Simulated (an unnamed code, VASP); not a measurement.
# AlN: VASP beside the unnamed code

Wanted: the spread between two codes on one cell, functional and k mesh. Of the first pair: The structure shown is the start of the unnamed-code relaxation below; VASP solves that cell, so the two are compared at the walk's first step.

Program: the unnamed code. Level of theory: plane waves, with VASP 6.6.1 beside it; r2SCAN. Results are calculated unless marked as measured.

**1. The starting structure**

It takes space group P6_3mc (No. 186, hexagonal). Conventional cell: a = 3.220 Å, b = 3.220 Å, c = 4.919 Å, α = 90.00°, β = 90.00°, γ = 120.00°. Nearest to Al lie 4 N at 1.88 to 1.95 Å. Nearest to N lie 4 Al at 1.88 to 1.95 Å. Farther neighbours and most contacts between anions are not listed.

Structure file:

```
Al N
1.0
     3.22000    0.00000    0.00000
    -1.61000    2.78860    0.00000
     0.00000    0.00000    4.91896
Al N
2 2
Direct
  0.33333 0.66667 0.00000
  0.66667 0.33333 0.50000
  0.33333 0.66667 0.38200
  0.66667 0.33333 0.88200
```

**2. The unnamed code: relaxation, r2SCAN**

The unnamed code runs on its default PAW (the set named soft_2) files.

The two programs are compared at the cell with which this relaxation starts, whose forces are those of its first step.

input.yaml reads:

```yaml
crystal:
  lattice:
    - [3.22, 0.0, 0.0]
    - [-1.61, 2.7886018002, 0.0]
    - [0.0, 0.0, 4.9189584665]
  atoms:
    - { symbol: Al, position: [0.3333333333, 0.6666666667, 0.0] }
    - { symbol: "N", position: [0.3333333333, 0.6666666667, 0.382] }
    - { symbol: Al, position: [0.6666666667, 0.3333333333, 0.5] }
    - { symbol: "N", position: [0.6666666667, 0.3333333333, 0.882] }
kpoints:
  mp_grid: { grid: [8, 8, 6] }
scf:
  occupations: { method: fixed }
  max_iter: 120
hamiltonian:
  xc: r2scan
output: {}
relax:
  f_tol: 0.01
  max_steps: 40
  cell: { fix: [a, b, angles] }
```

Launch:

```sh
$ dft run input.yaml --threads 4 --pin off --max-ram 10240MiB --backend cpu --events-out ev --progress --plain --runs-dir out
```

Numbers of over 12 decimals in the logs are rounded to 6 here.

Output:

```text
Engine: dft, x86_64-unknown-linux-gnu
Pseudopotentials: kind: paw
Pseudopotential: Al, paw, valence charge 3, recommended cutoff 500 eV (meta_gga), Al.paw
Pseudopotential: N, paw, valence charge 5, recommended cutoff 500 eV (meta_gga), N.paw
Functional definition: r2SCAN
  parameter k0 = 0.174
  parameter k1 = 0.065
  parameter a1 = 4.9479
  exchange = r2scan_x(k0 = k0, k1 = k1, a1 = a1)
  correlation = r2scan_c
Crystal: 4 atoms, lattice volume = 44.169 Å³
Basis set: ecut = 500 eV, 1103 PW (Γ), exchange–correlation on 96×96×144 points (64 copies of the dense FFT grid, shifted against one another)
Bands: 12, of which v1, the nominal top of the filled ones, is band 8 counted from 1 (7 counted from 0)
Symmetry: 12 space group operations
Space group: P63mc (ITA 186), of the structure as read, at distance tolerance 3.5e-5 Å
k-points: 40 of 384 (time reversal used)
Non-local potential: Al, projectors of the file, l = 0: 2, l = 1: 2, l = 2: 1
Non-local potential: N, projectors of the file, l = 0: 2, l = 1: 2, l = 2: 1
PAW form: soft (Blöchl's): semilocal exchange-correlation on the pseudo side does not see the compensation charge
PAW frozen core: Al, regenerated for the run's functional (the file was generated under x = pbe(κ = 0.804, μ = 0.219515), c = pbe(β = 0.066725))
PAW frozen core: N, regenerated for the run's functional (the file was generated under x = pbe(κ = 0.804, μ = 0.219515), c = pbe(β = 0.066725))
PAW one-centre angular grid: Al, 302 points (default); XC on 160 Gauss nodes
PAW one-centre angular grid: N, 302 points (default); XC on 160 Gauss nodes
Initial density: superposition of atomic densities (neutral atoms: chi_scale 0, normalization atom), corrected by the library's trained network
Initial wavefunctions: pseudopotential atomic-orbital guess
Functional: x = r2scan, c = r2scan; τ floored in thin density (d = 2e-4 eV/Å³)
SCF iter   1: F=—  HF=-1856.667176 eV  |F-HF|=—  |Δ(HF+E_count)|=         —  Δρ=6.62e-3  dr2=1.96e-2  dr2_τ=2.69e-1  ethr=1.77e-3  ⟨swp⟩=5.2  Hψ=2674  notcnv=0  defer=77
preconditioner: auto → none  [insulator: Δε(μ)=4.128 eV  Ē_g=13.723 eV  n_scr=8 (ndim 8)  ℏωp=22.3 eV  f_vac=0.000  ε∞_Penn≈3.7]
SCF iter   2: F=—  HF=-1856.796930 eV  |F-HF|=—  |Δ(HF+E_count)|=   1.30e-1  Δρ=4.50e-3  dr2=3.96e-3  dr2_τ=3.54e-4  ethr=1.23e-4  ⟨swp⟩=2.9  Hψ=1259  notcnv=0  defer=80
SCF iter   3: F=—  HF=-1856.796612 eV  |F-HF|=—  |Δ(HF+E_count)|=   3.18e-4  Δρ=8.81e-4  dr2=2.75e-4  dr2_τ=7.76e-5  ethr=2.48e-5  ⟨swp⟩=2.0  Hψ=560  notcnv=0  defer=80
SCF iter   4: F=—  HF=-1856.796574 eV  |F-HF|=—  |Δ(HF+E_count)|=   3.77e-5  Δρ=2.46e-4  dr2=2.98e-5  dr2_τ=1.64e-6  ethr=1.72e-6  ⟨swp⟩=2.0  Hψ=830  notcnv=0  defer=80
SCF iter   5: F=—  HF=-1856.796566 eV  |F-HF|=—  |Δ(HF+E_count)|=   8.25e-6  Δρ=2.71e-5  dr2=2.65e-7  dr2_τ=6.21e-8  ethr=1.87e-7  ⟨swp⟩=2.1  Hψ=735  notcnv=0  defer=3
SCF iter   6: F=-1856.796566 eV  HF=-1856.796566 eV  |F-HF|=1.94e-8  |Δ(HF+E_count)|=   1.68e-7  Δρ=1.16e-5  dr2=6.91e-8  dr2_τ=1.85e-9  ethr=6.25e-10  ⟨swp⟩=4.0  Hψ=1573  notcnv=0
SCF 1 converged in 6 iterations: F = -1856.796566 eV  dr2 = 6.91e-8
  greatest PAW one-centre occupation: 0.790 electrons in one spin orbital (limit 2), on the N atom at site 3 (counted from 0), in its partial waves of l = 0
relax step   1: F+E_penalty+E_count = -1856.79656628 eV  Δ(F+E_penalty+E_count) = +0.000e0 eV  max|allowed force component| = 4.483e-1 eV/Å  Δτ_max = 0.0000 Å  P = -11.093 GPa  Ω = 44.169 Å³  fix = [a, b, alpha, beta, gamma]  reactions: a -16.986, b -16.986 GPa  (6 SCF iters, dr2 threshold 1.00e-7 eV, accepted)
[...]
relax step   3: F+E_penalty+E_count = -1856.80925918 eV  Δ(F+E_penalty+E_count) = -2.027e-3 eV  max|allowed force component| = 1.755e-1 eV/Å  Δτ_max = 0.0182 Å  P = -11.935 GPa  Ω = 44.164 Å³  energy of the carried Pulay correction = +1.041e-6 eV  fix = [a, b, alpha, beta, gamma]  reactions: a -15.711, b -15.711 GPa  (5 SCF iters, dr2 threshold 4.00e-7 eV, accepted)
[...]
relax step   4: F+E_penalty+E_count = -1856.81645104 eV  Δ(F+E_penalty+E_count) = -7.192e-3 eV  max|allowed force component| = 1.110e-3 eV/Å  Δτ_max = 0.0025 Å  P = -10.274 GPa  Ω = 43.735 Å³  energy of the carried Pulay correction = +9.282e-5 eV  fix = [a, b, alpha, beta, gamma]  reactions: a -15.319, b -15.319 GPa  (5 SCF iters, dr2 threshold 4.00e-7 eV, accepted)
[...]
relax step   5: F+E_penalty+E_count = -1856.81647559 eV  Δ(F+E_penalty+E_count) = -2.454e-5 eV  max|allowed force component| = 5.673e-5 eV/Å  Δτ_max = 0.0004 Å  P = -10.178 GPa  Ω = 43.706 Å³  energy of the carried Pulay correction = +9.892e-5 eV  fix = [a, b, alpha, beta, gamma]  reactions: a -15.260, b -15.260 GPa  (4 SCF iters, dr2 threshold 8.28e-8 eV, accepted)
[...]
relax step   6: F+E_penalty+E_count = -1856.81637211 eV  Δ(F+E_penalty+E_count) = +1.035e-4 eV  max|allowed force component| = 1.556e-4 eV/Å  Δτ_max = 0.0000 Å  P = -10.177 GPa  Ω = 43.706 Å³  fix = [a, b, alpha, beta, gamma]  reactions: a -15.258, b -15.258 GPa  stress off target by 1.34e-2 GPa on what of the cell is left free  SCF on the basis re-selected at this cell (its energy is not comparable with the rows above)  (4 SCF iters)
basis re-selected at this cell: Δ(F+E_penalty+E_count) = +1.035e-4 eV, ΔP = +0.001 GPa vs the last step (what re-selecting the basis moved, of the pressure what is left beyond the Pulay correction that the steps carried, after the strain that the cell walked since its last selection, with what the two solves' SCF thresholds leave and, on support functions, any second-order correction that the steps lacked; it is no m [...]
SCF converged after 4 iterations
Free energy (F): -1856.816372 eV
Harris-Foulkes:  -1856.816372 eV  (|F-HF|=1.07e-11)
Internal energy: -1856.816372 eV  (E = F + TS)
E sigma→0 (E₀):  -1856.816372 eV
Fermi energy:    6.746702 eV
--- Per-component energies (eV) ---
  E_band       = 16.961811
  E_kinetic    = 316.872742
  E_local      = -457.912511  (includes V_loc(G=0)·N_el)
  E_nonlocal   = 107.421196
  E_hartree    = 160.365158
  E_xc         = -196.453657
  E_vxc        = -236.724633  (∫ρ·V_xc dr)
  E_paw        = -1204.166029  (= ΣΔE_a)
  E_vpaw       = -46.214940  (= ΣTr[D̂ρ^β])
  E_aug_tail   = 0.000037  (compensation charges beyond the density's cutoff)
  E_vtau       = 12.789546  (kinetic-family band-sum trace: ∫τ·v_τ [+ j·A + Jᵃ·Aᵃ] dr)
  E_ewald      = -582.763963
  E_core_change = -0.179345  (= ΣΔE_core)
  E_smearing   = -0.000000  (= −TS)
  E_closure    = -0.000000  (closes the sum)
  Σ components = -1856.816372   (vs F -1856.816372, Δ=0.00e0)
--- Forces (eV/Å), atoms counted from 1 ---
  atom   1  Al     0.00000000    -0.00000000    -0.00024817
  atom   2  N     -0.00000000     0.00000000     0.00006297
  atom   3  Al     0.00000000     0.00000000    -0.00024817
  atom   4  N      0.00000000    -0.00000000     0.00006297
  max |Σ_I F_I| component: 3.70e-4 eV/Å
--- Stress (GPa, compression-positive) ---
      -15.258085       0.000000       0.000000
        0.000000     -15.258085       0.000000
        0.000000       0.000000      -0.013413
  P = ⅓ Tr σ = -10.1765 GPa (-101.765 kbar)
--- Relaxed structure (5 steps of the walk, 5 accepted, 1 SCFs on fresh bases) ---
  F+E_penalty+E_count = -1856.81637211 eV   max|allowed force component| = 1.556e-4 eV/Å   (the final SCF, on the basis selected at the relaxed cell)
  cell:  # Å, volume = 43.7065 Å³
    - [3.220000, 0, 0.0]
    - [-1.610000, 2.788602, 0.0]
    - [0.0, 0.0, 4.867474]
  atoms:
    - { symbol: Al, position: [0.333333, 0.666667, -0.00491825] }
    - { symbol: N, position: [0.333333, 0.666667, 0.386918] }
    - { symbol: Al, position: [0.666667, 0.333333, 0.495082] }
    - { symbol: N, position: [0.666667, 0.333333, 0.886918] }
```

It took 15 s on 4 threads of Intel Xeon Platinum 8375C at 2.90GHz (Ice Lake), overloaded host; peak memory 0.5 GiB.

The column dr2 measures how far the density is from self-consistency, as an energy; F and HF (Harris–Foulkes) agree once it is small.

**3. VASP: single point, r2SCAN, start cell, pair 1**

The same cell, functional and mesh now go to VASP, with its own data sets.

Lines of VASP's logs that name or quote its potential files are left out.

INCAR reads:

```
SYSTEM = AlN
PREC = Accurate
ENCUT = 580
EDIFF = 1E-06
NELM = 120
ISMEAR = 0
SIGMA = 0.01
LREAL = .FALSE.
ALGO = Normal
METAGGA = R2SCAN
LASPH = .TRUE.
NBANDS = 14
LORBIT = 11
LWAVE = .FALSE.
LCHARG = .FALSE.
ISIF = 2
GGA_COMPAT = .FALSE.
EFERMI = MIDGAP
LMIXTAU = .TRUE.
KPAR = 2
```

POSCAR reads:

```
AlN
1.0
    3.2200000000      0.0000000000      0.0000000000
   -1.6100000000      2.7886020000      0.0000000000
    0.0000000000      0.0000000000      4.9189580000
Al N
2 2
Direct
    0.3333333333      0.6666666667      0.0000000000
    0.6666666667      0.3333333333      0.5000000000
    0.3333333333      0.6666666667      0.3820000089
    0.6666666667      0.3333333333      0.8820000089
```

KPOINTS reads:

```
Automatic mesh
0
Gamma
8 8 6
0 0 0
```

Potentials, in the order of the species: Al and N (PBE family, release 64).

Launch:

```sh
$ mpirun -np 2 vasp_std
```

Output:

```text
[banner, memory and clock lines left out]
running    2 mpi-ranks, on    1 nodes
 distrk:  each k-point on    1 cores,    2 groups
 distr:  one band on    1 cores,    1 groups

 POSCAR found type information on POSCAR AlN
 POSCAR found :  2 types and       4 ions
|                                                                             |
|               ----> ADVICE to this user running VASP <----                  |
|                                                                             |
|     You enforced a specific xc type in the INCAR file but a different       |
|     [... a line on the potential file left out ...]
|     I HOPE YOU KNOW WHAT YOU ARE DOING!                                     |
|                                                                             |

 LDA part: xc-table for (None), standard interpolation
 POSCAR, INCAR and KPOINTS ok, starting setup
 FFT: planning ... GRIDC
 FFT: planning ... GRID_SOFT
 FFT: planning ... GRID
 WAVECAR not read
 entering main loop
       N       E                     dE             d eps       ncg     rms          rms(c)
DAV:   1     0.430989606040E+02    0.43099E+02   -0.81170E+03  1120   0.115E+03
DAV:   2    -0.420582667714E+02   -0.85157E+02   -0.77418E+02  1618   0.224E+02
DAV:   3    -0.468239731748E+02   -0.47657E+01   -0.47414E+01  1522   0.550E+01
DAV:   4    -0.468610790387E+02   -0.37106E-01   -0.37099E-01  1252   0.554E+00
DAV:   5    -0.468615874087E+02   -0.50837E-03   -0.50834E-03  1522   0.654E-01    0.121E+01
DAV:   6    -0.388291292256E+02    0.80325E+01   -0.11726E+01  1396   0.253E+01    0.536E+00
DAV:   7    -0.377277162809E+02    0.11014E+01   -0.82245E-01  1186   0.824E+00    0.305E+00
DAV:   8    -0.400077617427E+02   -0.22800E+01   -0.11086E+00  1402   0.971E+00    0.219E+00
DAV:   9    -0.380793481305E+02    0.19284E+01   -0.78025E-01  1150   0.917E+00    0.499E-01
DAV:  10    -0.381294585131E+02   -0.50110E-01   -0.92445E-02  1270   0.315E+00    0.497E-01
DAV:  11    -0.381881051196E+02   -0.58647E-01   -0.10462E-02  1252   0.108E+00    0.446E-01
DAV:  12    -0.382591123074E+02   -0.71007E-01   -0.14693E-02  1144   0.125E+00    0.293E-01
DAV:  13    -0.382757686817E+02   -0.16656E-01   -0.17737E-02  1234   0.131E+00    0.949E-02
DAV:  14    -0.382766211409E+02   -0.85246E-03   -0.48772E-04  1378   0.246E-01    0.116E-01
DAV:  15    -0.382768061996E+02   -0.18506E-03   -0.23069E-04  1168   0.171E-01    0.538E-02
DAV:  16    -0.382768755204E+02   -0.69321E-04   -0.53562E-05  1432   0.804E-02    0.275E-02
DAV:  17    -0.382768806393E+02   -0.51189E-05   -0.52703E-05  1270   0.790E-02    0.147E-02
DAV:  18    -0.382769360998E+02   -0.55460E-04   -0.15370E-05  1198   0.493E-02    0.940E-03
DAV:  19    -0.382769376342E+02   -0.15344E-05   -0.11540E-06  1052   0.122E-02    0.271E-03
DAV:  20    -0.382769409968E+02   -0.33627E-05   -0.23408E-07   722   0.634E-03    0.224E-03
DAV:  21    -0.382769413325E+02   -0.33563E-06   -0.49872E-08   650   0.284E-03
   1 F= -.38276941E+02 E0= -.38276941E+02  d E =0.000000E+00
```

[end of part 1 of 2]

[Lines on the potential files, build, host, timing and source positions are cut from VASP's logs without a mark.]

[Logs are printed without paths, hosts, clocks, repeated set-up lines and the standing remarks that a program may print on its own settings, such as how far it seeks lower states.]

[Hosts, paths, dates, database ids (printed as entryN), source tags and the programs' standing remarks are cut or masked in the printed files.]

[VASP runs that did not converge can be left out without a line of their own.]
